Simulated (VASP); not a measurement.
Computed with PBE GGA, VASP's PBE PAW potentials (set 64) (plane waves; VASP).

VASP ran on this input.

### POSCAR
```
WSe2
1
    1.6619613766    -2.8786012076    -0.0000000000
    1.6619613766     2.8786012076     0.0000000000
    0.0000000000    -0.0000000000    14.7573910733
W Se
2 4
Direct
  0.3333330000   0.6666670000   0.2500000000
  0.6666670000   0.3333330000   0.7500000000
  0.3333330000   0.6666670000   0.8637913634
  0.6666670000   0.3333330000   0.3637913634
  0.6666670000   0.3333330000   0.1362086366
  0.3333330000   0.6666670000   0.6362086366
```

KPOINTS:
```
K-points
0
G
7 7 2
0 0 0
```

INCAR:
```
SYSTEM = WSe2
PREC = Accurate
ENCUT = 400
EDIFF = 1E-6
NELM = 100
ALGO = Normal
LREAL = .FALSE.
LASPH = .TRUE.
ISMEAR = 0
SIGMA = 0.05
GGA = PE
LMAXMIX = 6
LWAVE = .FALSE.
LCHARG = .FALSE.
IBRION = 2
ISIF = 3
NSW = 60
EDIFFG = -0.02
```

POTCAR, in this order: W_sv Se (PBE.64 set). Program: vasp_std.

Output

### OUTCAR
```
 ion  position               nearest neighbor table
   1  0.333  0.667  0.250-   4 2.55   5 2.55   4 2.55   5 2.55   4 2.55   5 2.55
   2  0.667  0.333  0.750-   3 2.55   6 2.55   3 2.55   6 2.55   3 2.55   6 2.55
   3  0.333  0.667  0.864-   2 2.55   2 2.55   2 2.55
   4  0.667  0.333  0.364-   1 2.55   1 2.55   1 2.55
   5  0.667  0.333  0.136-   1 2.55   1 2.55   1 2.55
   6  0.333  0.667  0.636-   2 2.55   2 2.55   2 2.55
  LATTYP: Found a hexagonal cell.
 ALAT       =     3.3239224614
 C/A-ratio  =     4.4397519029
 Subroutine PRICEL returns:
 Original cell was already a primitive cell.
 Subroutine GETGRP returns: Found 24 space group operations
The static configuration has the point symmetry D_3d.
 The point group associated with its full space group is D_6h.
The dynamic configuration has the point symmetry D_3d.
 Subroutine INISYM returns: Found 24 space group operations
 Subroutine IBZKPT returns following result:
 Found     16 irreducible k-points:

 Following reciprocal coordinates:
            Coordinates               Weight
  0.000000  0.000000  0.000000      1.000000
  0.142857  0.000000  0.000000      6.000000
  0.285714  0.000000  0.000000      6.000000
...
```

**OSZICAR**
```
       N       E                     dE             d eps       ncg     rms          rms(c)
DAV:   1     0.451385785462E+03    0.45139E+03   -0.24867E+04  1120   0.132E+03
DAV:   2    -0.159669623003E+02   -0.46735E+03   -0.45669E+03  1208   0.373E+02
DAV:   3    -0.445764800533E+02   -0.28610E+02   -0.28455E+02  1244   0.864E+01
DAV:   4    -0.452785542245E+02   -0.70207E+00   -0.69990E+00  1234   0.139E+01
DAV:   5    -0.452966957549E+02   -0.18142E-01   -0.18135E-01  1278   0.215E+00    0.285E+01
DAV:   6    -0.436767795655E+02    0.16199E+01   -0.11902E+01  1146   0.187E+01    0.101E+01
DAV:   7    -0.434181109257E+02    0.25867E+00   -0.46614E+00  1172   0.899E+00    0.553E+00
DAV:   8    -0.432544602037E+02    0.16365E+00   -0.68838E-01  1333   0.466E+00    0.107E+00
DAV:   9    -0.432565790468E+02   -0.21188E-02   -0.62990E-02  1274   0.124E+00    0.751E-01
DAV:  10    -0.432558985957E+02    0.68045E-03   -0.18066E-02  1324   0.856E-01    0.178E-01
DAV:  11    -0.432558267228E+02    0.71873E-04   -0.24794E-03  1241   0.308E-01    0.139E-01
DAV:  12    -0.432558466417E+02   -0.19919E-04   -0.12436E-04  1256   0.573E-02    0.848E-02
DAV:  13    -0.432558736655E+02   -0.27024E-04   -0.13458E-04  1314   0.621E-02    0.828E-03
DAV:  14    -0.432558778258E+02   -0.41603E-05   -0.75538E-06  1088   0.168E-02    0.545E-03
DAV:  15    -0.432558784232E+02   -0.59742E-06   -0.66422E-07   821   0.481E-03
   1 F= -.43255878E+02 E0= -.43255878E+02  d E =-.432559E+02
```

**OUTCAR**
```
------------------------ aborting loop because EDIFF is reached ----------------------------------------
  FORCE on cell =-STRESS in cart. coord.  units (eV):
  Direction    XX          YY          ZZ          XY          YZ          ZX
  --------------------------------------------------------------------------------------
  Total       -0.0652387     -0.0652387      0.0549207     -0.0000000     -0.0000000      0.0000000
  in kB       -0.7402419     -0.7402418      0.6231677     -0.0000000     -0.0000000      0.0000000
  external PRESSURE =      -0.2857720 kB  Pullay stress =       0.0000000 kB
  volume of cell :      141.20
      direct lattice vectors                 reciprocal lattice vectors
     1.661961377 -2.878601208  0.000000000     0.300849350 -0.173695474  0.000000000
     1.661961377  2.878601208  0.000000000     0.300849350  0.173695474  0.000000000
     0.000000000  0.000000000 14.757391073     0.000000000  0.000000000  0.067762655
 POSITION                                       TOTAL-FORCE (eV/Angst)
 -----------------------------------------------------------------------------------
      1.66196      0.95954      3.68935         0.000000      0.000000      0.000000
      1.66196     -0.95954     11.06804        -0.000000      0.000000      0.000000
      1.66196      0.95954     12.74731        -0.000000     -0.000000      0.002900
      1.66196     -0.95954      5.36861         0.000000      0.000000      0.002900
      1.66196     -0.95954      2.01008        -0.000000      0.000000     -0.002900
      1.66196      0.95954      9.38878        -0.000000      0.000000     -0.002900
 -----------------------------------------------------------------------------------
    total drift:                               -0.000148      0.001118     -0.000034
  FREE ENERGIE OF THE ION-ELECTRON SYSTEM (eV)
  ---------------------------------------------------
  free  energy   TOTEN  =       -43.2558784232 eV

  energy  without entropy=      -43.2558784232  energy(sigma->0) =      -43.25587842

 reached required accuracy - stopping structural energy minimisation
```
(Selected blocks of OUTCAR.)

### OUTCAR
```
 val. band max:        4.4144466844   @ k =   0.0000   0.0000   0.0000

 cond. band min:       5.9643943822   @ k =   0.1429   0.1429   0.0000


 Fermi energy:         4.8039700797

 k-point     1 :       0.0000    0.0000    0.0000
  band No.  band energies     occupation
      1     -69.6594      2.00000
      2     -69.6594      2.00000
      3     -33.8737      2.00000
      4     -33.8737      2.00000
      5     -33.7756      2.00000
      6     -33.7756      2.00000
      7     -33.7756      2.00000
      8     -33.7756      2.00000
      9     -10.2660      2.00000
     10     -10.2246      2.00000
     11      -9.0540      2.00000
     12      -8.9802      2.00000
     13      -1.8479      2.00000
     14      -1.5239      2.00000
     15       1.8040      2.00000
     16       2.0932      2.00000
     17       2.0932      2.00000
     18       2.0955      2.00000
     19       2.0955      2.00000
     20       2.8354      2.00000
     21       3.1907      2.00000
     22       3.1908      2.00000
     23       3.1980      2.00000
     24       3.1981      2.00000
     25       3.8586      2.00000
     26       4.4144      2.00000
     27       7.3108      0.00000
     28       7.3114      0.00000
     29       7.3195      0.00000
     30       7.3232      0.00000
     31       7.4689      0.00000

 k-point     2 :       0.1429    0.0000    0.0000
  band No.  band energies     occupation
      1     -69.6578      2.00000
      2     -69.6578      2.00000
      3     -33.8664      2.00000
      4     -33.8663      2.00000
      5     -33.8147      2.00000
      6     -33.8147      2.00000
      7     -33.7848      2.00000
      8     -33.7848      2.00000
      9      -9.9780      2.00000
     10      -9.9372      2.00000
     11      -8.9065      2.00000
     12      -8.8386      2.00000
     13      -1.4780      2.00000
     14      -1.1556      2.00000
     15       1.2736      2.00000
     16       1.2814      2.00000
     17       1.4142      2.00000
...
```

Without a dispersion term in the relaxation, distances and binding between the weakly bound layers, chains or molecules are unreliable, and so is what depends on them. Unless said otherwise, spin-orbit coupling is left out, though it shifts the bands of the heavy elements here. The band edges printed are only the extremes on the 7×7×2 mesh, which misses the K point (1/3, 1/3, 0), so the gap between them is an upper bound to the true gap at this level and geometry.

The compound is WSe2 in the 2H layered structure. It was relaxed first, which changed the volume by +17 %. The start is the result of an earlier pass.
